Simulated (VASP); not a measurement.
# LuSe (I4/mmm) in VASP: single point with PBEsol

Aim: the single point of LuSe with PBEsol.

All numbers are computed with VASP 6.6.1; they aren't measurements. Logs are shortened: lines on timing, memory, paths and dates and some standing lists are left out, and cuts for length are marked.

**1. The cell of the first run**

It takes space group I4/mmm (No. 139, tetragonal). Conventional cell: a = 4.083 Å, b = 4.083 Å, c = 5.552 Å, α = 90.00°, β = 90.00°, γ = 90.00°. Lu (site symmetry 4/mmm) has 6 Se at 2.78 to 2.89 Å within 3.7 Å. Se (site symmetry 4/mmm) has 6 Lu at 2.78 to 2.89 Å within 3.7 Å.

**2. Single point, PBEsol**

Contents of INCAR:

```
ALGO = Normal ; EDIFF = 1E-7
ENCUT = 520 ; GGA = PS
ISIF = 2 ; ISMEAR = 0
LASPH = T ; LCHARG = F
LREAL = F ; LWAVE = F
NBANDS = 22 ; NELM = 60
PREC = Accurate ; SIGMA = 0.15
```

Contents of KPOINTS:

```
k-points
0
Gamma
  14 14 14
```

Contents of POSCAR:

```
LuSe
1.0
    0.0000000000      2.8868076011      2.7757765395
    2.8868076011      0.0000000000      2.7757765395
    2.8868076011      2.8868076011      0.0000000000
Lu Se
1 1
Direct
    0.5000000000      0.5000000000      0.5000000000
    0.0000000000      0.0000000000      0.0000000000
```

Potentials or basis: VASP PAW PBE potentials, release 64 (Lu, Se).

On the command line:

```sh
cat potpaw_PBE.64/Lu/POTCAR potpaw_PBE.64/Se/POTCAR > POTCAR
mpirun -np 1 vasp_std > vasp.out
```

OUTCAR:

```text
EDIFF = 1E-7
   ENCUT = 520
   GGA = PS
   ISIF = 2
   ISMEAR = 0
   LASPH = T
   LREAL = F
   NELM = 60
   PREC = Accurate

 ion  position               nearest neighbor table
   1  0.500  0.500  0.500-   2 2.78   2 2.78   2 2.89   2 2.89   2 2.89   2 2.89
   2  0.000  0.000  0.000-   1 2.78   1 2.78   1 2.89   1 2.89   1 2.89   1 2.89

  LATTYP: Found a body centered tetragonal cell.
 ALAT       =     4.0825624614
 C/A-ratio  =     1.3598207330

  Lattice vectors:

 A1 = (   0.0000000000,  -2.8868076011,  -2.7757765395)
 A2 = (   0.0000000000,   2.8868076011,  -2.7757765395)
 A3 = (   2.8868076011,   0.0000000000,   2.7757765395)

Analysis of symmetry for initial positions (statically):
=====================================================================
 Subroutine PRICEL returns:
 Original cell was already a primitive cell.

 Routine SETGRP: Setting up the symmetry group for a
 body centered tetragonal supercell.

 Subroutine GETGRP returns: Found 16 space group operations
 (whereof 16 operations were pure point group operations)
 out of a pool of 16 trial point group operations.

The static configuration has the point symmetry D_4h.

Analysis of symmetry for dynamics (positions and initial velocities):
=====================================================================
 Subroutine PRICEL returns:
 Original cell was already a primitive cell.

 Routine SETGRP: Setting up the symmetry group for a
 body centered tetragonal supercell.

 Subroutine GETGRP returns: Found 16 space group operations
 (whereof 16 operations were pure point group operations)
 out of a pool of 16 trial point group operations.

The dynamic configuration has the point symmetry D_4h.

 Subroutine INISYM returns: Found 16 space group operations
 (whereof 16 operations are pure point group operations),
 and found     1 'primitive' translations

----------------------------------------------------------------------------------------

                                     Primitive cell

  volume of cell :      46.2647

  direct lattice vectors                    reciprocal lattice vectors
     0.000000000  2.886807601  2.775776539    -0.173201706  0.173201706  0.180129774
     2.886807601  0.000000000  2.775776539     0.173201706 -0.173201706  0.180129774
     2.886807601  2.886807601  0.000000000     0.173201706  0.173201706 -0.180129774
[... 74 lines left out ...]
 SYSTEM =  unknown system
   PREC   = accura    normal or accurate (medium, high low for compatibility)
   ISTART =      0    job   : 0-new  1-cont  2-samecut
   ICHARG =      2    charge: 1-file 2-atom 10-const
   ISPIN  =      1    spin polarized calculation?
   LNONCOLLINEAR =      F non collinear calculations
   LSORBIT =      F    spin-orbit coupling
   LASPH  =      T    aspherical Exc in radial PAW
   ENCUT  =  520.0 eV  38.22 Ry    6.18 a.u.   7.45  7.45  7.59*2*pi/ulx,y,z
   NELM   =     60;   NELMIN=  2; NELMDL= -5     # of ELM steps
   EDIFF  = 0.1E-06   stopping-criterion for ELM
   LREAL  =      F    real-space projection
   EDIFFG = 0.1E-05   stopping-criterion for IOM
   NSW    =      0    number of steps for IOM
   IBRION =     -1    ionic relax: 0-MD 1-quasi-New 2-CG
   NFREE  =      0    steps in history (QN), initial steepest desc. (CG)
   ISIF   =      2    stress and relaxation
   ISYM   =      2    0-nonsym 1-usesym 2-fastsym
   POTIM  = 0.5000    time-step for ionic-motion
   TEBEG  =    0.0;   TEEND  =   0.0 temperature during run
   PSTRESS=    0.0 pullay stress
   NELECT =      31.0000    total number of electrons
   NUPDOWN=      -1.0000    fix difference up-down
   EMIN   =  10.00;   EMAX   =-10.00  energy-range for DOS
   EFERMI =   0.00;   METHOD = LEGACY
   ISMEAR =     0;   SIGMA  =   0.15  broadening in eV -4-tet -1-fermi 0-gaus
   EFERMI_NEDOS =   21; number of points for ismear=-14 and -15
   IALGO  =     38    algorithm
   IMIX   =      4    mixing-type and parameters
     AMIX     =   0.40;   BMIX     =  1.00
     AMIX_MAG =   1.60;   BMIX_MAG =  1.00
  volume/ion in A,a.u.               =      23.13       156.10
  Fermi-wavevector in a.u.,A,eV,Ry     =   1.432557  2.707141 27.922154  2.052220
  Thomas-Fermi vector in A             =   2.552172
   LORBIT       =      0    0 simple, 1 ext, 2 COOP (PROOUT), +10 PAW based schemes
   GGA     = PS    functional components
   LHFCALC =     F    Hartree Fock is set to
   AEXX    =    0.0000 exact exchange contribution
   IVDW    =     0    specifies the selected vdW correction
   LEPSILON=     F    determine dielectric tensor
   LRPA    =     F    only Hartree local field effects (RPA)
 non-spin polarized calculation
 Gauss-broadening in eV      SIGMA  =   0.15
  energy-cutoff  :      520.00
  volume of cell :       46.26
 maximum number of plane-waves:      1269
 NGX is ok and might be reduce to    30
   NGX = 15   NGY = 15   NGZ = 15

 number of electron      31.0000017 magnetization

 Free energy of the ion-electron system (eV)
  ---------------------------------------------------
  ext. energy  EPLUGINS =         0.00000000
  ---------------------------------------------------
  free energy    TOTEN  =       -11.95097822 eV

  energy without entropy =      -11.93832035  energy(sigma->0) =      -11.94464929

 E-fermi :   5.2999     XC(G=0): -10.9195

 val. band max:        5.2941843889   @ k =  -0.0714   0.0000   0.0714
 cond. band min:       5.3026831526   @ k =  -0.1429   0.0000   0.0714
 fundamental gap:      0.0084987636
 Fermi energy:         5.2999328596

 k-point     1 :       0.0000    0.0000    0.0000
  band No.  band energies     occupation
      1     -52.2027      2.00000
      2     -22.8586      2.00000
      3     -22.8586      2.00000
      4     -22.8493      2.00000
      5     -10.2909      2.00000
      6      -1.0265      2.00000
[... 589 lines left out ...]
     21      10.6747      0.00000
     22      12.7287      0.00000

 [... further k-points ...]
[... 5 lines left out ...]
  --------------------------------------------------------------------------------------
  -------------------------------------------------------------------------------------
  Total       -2.1466395     -2.1466395     -0.3662000      0.0000000      0.0000000     -0.0000000
  in kB      -74.3394804    -74.3394804    -12.6817380      0.0000000      0.0000000     -0.0000000
  external PRESSURE =     -53.7868996 kB  Pullay stress =       0.0000000 kB

 VOLUME and BASIS-vectors are now :
 -----------------------------------------------------------------------------
  energy-cutoff  :      520.00
  volume of cell :       46.26
      direct lattice vectors                 reciprocal lattice vectors
     0.000000000  2.886807601  2.775776539    -0.173201706  0.173201706  0.180129774
     2.886807601  0.000000000  2.775776539     0.173201706 -0.173201706  0.180129774
     2.886807601  2.886807601  0.000000000     0.173201706  0.173201706 -0.180129774

 POSITION                                       TOTAL-FORCE (eV/Angst)
 -----------------------------------------------------------------------------------
      2.88681      2.88681      2.77578         0.000000     -0.000000      0.000000
      0.00000      0.00000      0.00000        -0.000000      0.000000     -0.000000
 -----------------------------------------------------------------------------------
    total drift:                                0.000000     -0.000000      0.000000

  FREE ENERGIE OF THE ION-ELECTRON SYSTEM (eV)
  ---------------------------------------------------
  free  energy   TOTEN  =       -11.9509782225 eV

  energy  without entropy=      -11.9383203532  energy(sigma->0) =      -11.94464929
```

stdout:

```text
POSCAR found type information on POSCAR LuSe
 POSCAR found :  2 types and       2 ions
 scaLAPACK will be used
 -----------------------------------------------------------------------------
|                                                                             |
|                                                                             |
|     You enforced a specific xc type in the INCAR file but a different       |
|     I HOPE YOU KNOW WHAT YOU ARE DOING!                                     |
|                                                                             |
 -----------------------------------------------------------------------------

 LDA part: xc-table for (Slater+PW92), standard interpolation
 POSCAR, INCAR and KPOINTS ok, starting setup
 FFT: planning ... GRIDC
 FFT: planning ... GRID_SOFT
 FFT: planning ... GRID
 WAVECAR not read
 entering main loop
```

Run time: 6.4 min. Hardware: 1 thread of Intel Xeon 6975P-C, shared host; peak memory 0.39 GiB.

What came out:

```yaml
Free_energy: -11.9510 eV
Pressure: -5.4 GPa
```

Stress tensor (GPa, compression positive):
```
-7.43  0.00  0.00
 0.00 -7.43  0.00
 0.00  0.00 -1.27
```

Levels at points of the mesh, in eV from the Fermi level:
```csv
k point,band 12,band 13,band 14,band 15,band 16,band 17,band 18,band 19,band 20,band 21
"(0.00, 0.00, 0.00)",-6.18,-3.02,-3.02,-2.95,-0.33,-0.27,-0.27,0.07,0.56,0.91
"(0.50, 0.00, 0.00)",-6.18,-6.18,-5.00,-5.00,1.43,2.37,2.49,2.61,5.04,5.55
"(0.50, 0.50, 0.00)",-6.18,-5.83,-4.18,-4.18,-2.20,0.73,1.94,3.46,3.46,3.82
"(0.50, 0.00, 0.50)",-6.19,-6.03,-4.02,-3.97,-2.19,0.79,1.84,3.38,3.62,3.70
```

Caveat: the PAW data sets were made with another functional, which shifts forces and pressure a little; spin-orbit coupling is left out, which moves the levels of the heavy elements.
